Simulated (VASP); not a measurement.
Level of theory: r2SCAN meta-GGA with spin-orbit coupling, VASP's PBE PAW potentials (set 64) (plane waves; VASP).

A VASP calculation is set up with these files.

KPOINTS_OPT:
```
k-points along high-symmetry lines
5
Line-mode
Reciprocal
  0.000000   0.000000   0.000000 ! GAMMA
  0.500000   0.000000   0.000000 ! M

  0.500000   0.000000   0.000000 ! M
  0.333333   0.333333   0.000000 ! K

  0.333333   0.333333   0.000000 ! K
  0.000000   0.000000   0.000000 ! GAMMA

  0.000000   0.000000   0.000000 ! GAMMA
  0.000000   0.000000   0.500000 ! A

  0.000000   0.000000   0.500000 ! A
  0.500000   0.000000   0.500000 ! L

  0.500000   0.000000   0.500000 ! L
  0.333333   0.333333   0.500000 ! H

  0.333333   0.333333   0.500000 ! H
  0.000000   0.000000   0.500000 ! A

  0.500000   0.000000   0.500000 ! L
  0.500000   0.000000   0.000000 ! M

  0.333333   0.333333   0.500000 ! H
  0.333333   0.333333   0.000000 ! K
```

INCAR:
```
SYSTEM = W2C
PREC = Accurate
ENCUT = 520
EDIFF = 1E-6
NELM = 100
ALGO = Normal
LREAL = .FALSE.
LASPH = .TRUE.
ISMEAR = 0
SIGMA = 0.05
METAGGA = R2SCAN
LMIXTAU = .TRUE.
LMAXMIX = 6
LWAVE = .FALSE.
LCHARG = .FALSE.
LSORBIT = .TRUE.
MAGMOM = 0 0 0 0 0 0 0 0 0
GGA_COMPAT = .FALSE.
```

File POSCAR:
```
W2C
1
    3.0547459117     0.0000000000     0.0000000000
   -1.5273729558     2.6454877285    -0.0000000000
   -0.0000000000    -0.0000000000     4.6545237440
C W
1 2
Direct
  0.0000000000   0.0000000000   0.0000000000
  0.3333330000   0.6666670000   0.2541377525
  0.6666670000   0.3333330000   0.7458622475
```

KPOINTS:
```
Automatic mesh
0
Gamma
10 10 6
0 0 0
```

POTCAR, in this order: C W_sv (PBE.64 set). Program: vasp_ncl.

**Question.** Estimate the energy per atom (σ→0), largest force, band gap (over mesh and band path).

**Answer.** 
```json
{
  "energy per atom (σ→0)": "-37.966 eV/atom",
  "band gap (over mesh and band path)": "none (metal, semimetal or under 0.01 eV)",
  "largest_force": "0.113 eV/Å"
}
```

OSZICAR:
```
...
DAV:  12    -0.113899136674E+03   -0.37704E-03   -0.46263E-04  6776   0.193E-01    0.481E-02
DAV:  13    -0.113899208828E+03   -0.72154E-04   -0.37755E-04  6248   0.161E-01    0.108E-02
DAV:  14    -0.113899277471E+03   -0.68642E-04   -0.17859E-04  6152   0.937E-02    0.147E-02
DAV:  15    -0.113899296504E+03   -0.19034E-04   -0.18932E-05  5760   0.306E-02    0.402E-03
DAV:  16    -0.113899297868E+03   -0.13634E-05   -0.17012E-06  5216   0.103E-02    0.781E-04
DAV:  17    -0.113899298081E+03   -0.21346E-06   -0.25389E-07  3168   0.445E-03
   1 F= -.11389930E+03 E0= -.11389738E+03  d E =-.384549E-02  mag=    -0.0000    -0.0000    -0.0000
       N       E                     dE             ncg
```

The structure was generated: W2C was put into the CdI2 type (P-3m1), which need not be its known phase. It was relaxed first, which changed the volume by -12 %.
